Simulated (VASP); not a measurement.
Method: PBE GGA, VASP's PBE PAW potentials (set 64) (plane waves; VASP).

Input for VASP

File KPOINTS:
```
Automatic mesh
0
Gamma
12 12 7
0 0 0
```

File POSCAR:
```
Zr
3.246150
  0.5000000000  -0.8660252915   0.0000000000
  0.5000000000   0.8660252915   0.0000000000
  0.0000000000   0.0000000000   1.5944272446
Zr
2
Cart
  0.5093990000   0.2815223056   0.3899761765
  0.4906010000  -0.2815223056   1.2044510681
```

### INCAR
```
# general
SYSTEM   =  Zr
PREC     =  Accurate
ENCUT    =  300
LREAL    =  .False.
LASPH    =  .True.

# electronic loop
EDIFF    =  1E-6
NELM     =  100
ALGO     =  Normal
LMAXMIX  =  4

# smearing
ISMEAR   =  -1
SIGMA    =  0.1

# functional
GGA      =  PE

# ions
ISIF     =  2

# output
LWAVE    =  .False.
LCHARG   =  .False.
```

POTCAR, in this order: Zr_sv (PBE.64 set). Program: vasp_std.

Problem. What will the output report for the number of irreducible k-points (NKPTS), largest plane-wave count, number of space-group operations, FFT grid (NGX, NGY, NGZ)?

Solution. 
The number of irreducible k-points (NKPTS) comes out as 506 and the largest plane-wave count is 574. The number of space-group operations is 2 and the FFT grid (NGX, NGY, NGZ) is 18 × 18 × 30.

The structure is hcp Zr (ideally P6_3/mmc) with its atoms displaced from their ideal sites, which lowers the symmetry to P-1. The cell was not relaxed at this level.
